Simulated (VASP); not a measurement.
Computed with PBE GGA, VASP's PBE PAW potentials (set 64) (plane waves; VASP 6.6.1).

A VASP calculation is set up with these files.

### KPOINTS
```
K-points
0
gamma
  6 6 6
```

INCAR:
```
# general
SYSTEM =Mg2Ge
PREC   =Accurate
ENCUT  =520
LREAL  =.FALSE.
LASPH  =.TRUE.

# electronic loop
EDIFF  =1E-7
NELM   =100
ALGO   =Normal
LMAXMIX=4

# smearing
ISMEAR =0
SIGMA  =0.05

# functional
GGA    =PE

# ions
ISIF   =2

# output
LWAVE  =.FALSE.
LCHARG =.FALSE.
```

File POSCAR:
```
Mg2Ge
4.5340650
  0.0000000000   0.7071067075   0.7071067075
  0.7071067075   0.0000000000   0.7071067075
  0.7071067075   0.7071067075   0.0000000000
Mg Ge
2 1
Direct
  0.2500000000   0.2500000000   0.2500000000
  0.7500000000   0.7500000000   0.7500000000
  1.0000000000   0.0000000000   0.0000000000
```

POTCAR, in this order: Mg Ge_d (PBE.64 set). Program: vasp_std.

Output of the run:

File OUTCAR:
```
 ion  position               nearest neighbor table
   1  0.250  0.250  0.250-   3 2.78   3 2.78   3 2.78   3 2.78   2 3.21   2 3.21   2 3.21   2 3.21
                             2 3.21   2 3.21
   2  0.750  0.750  0.750-   3 2.78   3 2.78   3 2.78   3 2.78   1 3.21   1 3.21   1 3.21   1 3.21
                             1 3.21   1 3.21
   3  0.000  0.000  0.000-   1 2.78   2 2.78   2 2.78   2 2.78   2 2.78   1 2.78   1 2.78   1 2.78
  LATTYP: Found a face centered cubic cell.
 ALAT       =     6.4121355478
 Subroutine PRICEL returns:
 Original cell was already a primitive cell.
 Subroutine GETGRP returns: Found 48 space group operations
The static configuration has the point symmetry O_h .
The dynamic configuration has the point symmetry O_h .
 Subroutine INISYM returns: Found 48 space group operations
 Subroutine IBZKPT returns following result:
 Found     16 irreducible k-points:

 Following reciprocal coordinates:
            Coordinates               Weight
  0.000000  0.000000  0.000000      1.000000
  0.166667  0.000000  0.000000      8.000000
  0.333333  0.000000  0.000000      8.000000
  0.500000  0.000000  0.000000      4.000000
  0.166667  0.166667  0.000000      6.000000
  0.333333  0.166667  0.000000     24.000000
...
```

OSZICAR:
```
       N       E                     dE             d eps       ncg     rms          rms(c)
DAV:   1     0.757463255134E+02    0.75746E+02   -0.92528E+03   446   0.227E+03
DAV:   2     0.677708889769E+00   -0.75069E+02   -0.72571E+02   451   0.405E+02
DAV:   3    -0.856232968043E+01   -0.92400E+01   -0.90205E+01   521   0.974E+01
DAV:   4    -0.881842715828E+01   -0.25610E+00   -0.25604E+00   476   0.173E+01
DAV:   5    -0.882481822264E+01   -0.63911E-02   -0.63909E-02   565   0.285E+00    0.325E+00
DAV:   6    -0.841807377963E+01    0.40674E+00   -0.57795E-01   521   0.433E+00    0.171E+00
DAV:   7    -0.833531685723E+01    0.82757E-01   -0.29501E-01   506   0.381E+00    0.542E-01
DAV:   8    -0.833632338549E+01   -0.10065E-02   -0.18994E-02   501   0.235E+00    0.126E-01
DAV:   9    -0.833623880922E+01    0.84576E-04   -0.14098E-03   501   0.725E-01    0.277E-02
DAV:  10    -0.833626150526E+01   -0.22696E-04   -0.98938E-05   456   0.888E-02    0.118E-02
DAV:  11    -0.833626710510E+01   -0.55998E-05   -0.16275E-05   471   0.487E-02    0.374E-03
DAV:  12    -0.833626725882E+01   -0.15372E-06   -0.25367E-06   526   0.183E-02    0.118E-03
DAV:  13    -0.833626704588E+01    0.21294E-06   -0.18690E-07   430   0.360E-03    0.497E-04
DAV:  14    -0.833626698352E+01    0.62366E-07   -0.13212E-08   283   0.146E-03
   1 F= -.83362670E+01 E0= -.83362264E+01  d E =-.812217E-04
```

File OUTCAR:
```
------------------------ aborting loop because EDIFF is reached ----------------------------------------
  FORCE on cell =-STRESS in cart. coord.  units (eV):
  Direction    XX          YY          ZZ          XY          YZ          ZX
  --------------------------------------------------------------------------------------
  Total        0.0033413      0.0033413      0.0033413      0.0000000      0.0000000      0.0000000
  in kB        0.0812222      0.0812222      0.0812222      0.0000000      0.0000000      0.0000000
  external PRESSURE =       0.0812222 kB  Pullay stress =       0.0000000 kB
  volume of cell :       65.91
      direct lattice vectors                 reciprocal lattice vectors
     0.000000000  3.206067774  3.206067774    -0.155954283  0.155954283  0.155954283
     3.206067774  0.000000000  3.206067774     0.155954283 -0.155954283  0.155954283
     3.206067774  3.206067774  0.000000000     0.155954283  0.155954283 -0.155954283
  FREE ENERGIE OF THE ION-ELECTRON SYSTEM (eV)
  ---------------------------------------------------
  free  energy   TOTEN  =        -8.3362669835 eV

  energy  without entropy=       -8.3361857619  energy(sigma->0) =       -8.33622637
```
(Selected blocks of OUTCAR.)

The compound is Mg2Ge in the antifluorite structure. It was relaxed first.
